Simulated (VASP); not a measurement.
A hop in Pt (fcc): Pt adatom between hollow sites of the close-packed face, in a supercell of 28 atoms. Nudged elastic band with 3 images between relaxed ends, without a climbing image, so the barrier is a lower bound. Calculation: PBE GGA, VASP's PBE PAW potentials (set 64) (plane waves; VASP). Run with PREC = Normal, LREAL = Auto, ISYM = 0, 400 eV cut-off, 2×2×1 Monkhorst-Pack mesh, first-order Methfessel-Paxton smearing of 0.10 eV, potentials Pt.

The cell holds a wide vacuum, so values per volume refer to the whole cell.

First end (POSCAR):

```
Pt28
1.0
     8.414691    0.000000    0.000000
     4.207346    7.287336    0.000000
     0.000000    0.000000   21.037435
Pt
28
Direct
     0.111111    0.111111    0.443143
     0.444263    0.110739    0.444030
     0.778331    0.110738    0.444029
     0.110739    0.444263    0.444030
     0.444450    0.444450    0.444687
     0.778332    0.444263    0.444029
     0.110738    0.778331    0.444029
     0.444263    0.778332    0.444029
     0.777777    0.777778    0.444096
     0.889194    0.222069    0.554932
     0.222069    0.222069    0.554931
     0.555106    0.223121    0.554148
     0.889015    0.555302    0.553756
     0.223121    0.555105    0.554148
     0.555106    0.555106    0.554149
     0.889015    0.889015    0.553756
     0.222070    0.889193    0.554931
     0.555302    0.889015    0.553756
     0.999628    0.999628    0.665435
     0.334076    0.999628    0.665435
     0.667475    0.998383    0.663614
     0.999628    0.334076    0.665435
     0.324781    0.324781    0.663388
     0.683770    0.324781    0.663388
     0.998383    0.667475    0.663614
     0.324781    0.683770    0.663388
     0.667474    0.667475    0.663613
     0.444444    0.444444    0.752137
```

Last end:

```
Pt28
1.0
     8.414691    0.000000    0.000000
     4.207346    7.287336    0.000000
     0.000000    0.000000   21.037435
Pt
28
Direct
     0.110866    0.110866    0.442153
     0.444934    0.110866    0.442153
     0.777767    0.111132    0.444496
     0.110866    0.444934    0.442153
     0.443966    0.443966    0.444968
     0.778735    0.443966    0.444968
     0.111132    0.777767    0.444497
     0.443966    0.778735    0.444968
     0.777767    0.777767    0.444496
     0.889440    0.221187    0.554247
     0.222222    0.222222    0.551864
     0.556039    0.221187    0.554246
     0.889440    0.556039    0.554247
     0.221187    0.556039    0.554246
     0.555556    0.555555    0.555442
     0.888889    0.888889    0.553694
     0.221187    0.889440    0.554246
     0.556039    0.889440    0.554246
     1.000623    1.000624    0.663428
     0.332060    1.002547    0.663410
     0.665419    1.000624    0.663428
     1.002547    0.332060    0.663411
     0.332061    0.332060    0.663410
     0.670847    0.324976    0.664916
     1.000624    0.665419    0.663428
     0.324976    0.670846    0.664915
     0.670846    0.670845    0.664915
     0.555554    0.555557    0.757465
```

**Question.** Predict the energy profile and the barrier.

**Answer.** 
```
image  path length (Å)  E − E(first end) (eV)
-----  ---------------  ---------------------
0                 0.00                  0.000
1                 0.48                  0.095
2                 0.95                  0.241
3                 1.43                  0.261
4                 1.90                  0.231
```
The highest image is number 3 (counting the first end as 0), 1.43 Å along the path. The barrier is 0.26 eV forward and 0.03 eV back; the ends differ by 0.23 eV.

The cell is a thin slab with vacuum, built from Pt (fcc): Pt adatom between hollow sites of the close-packed face.
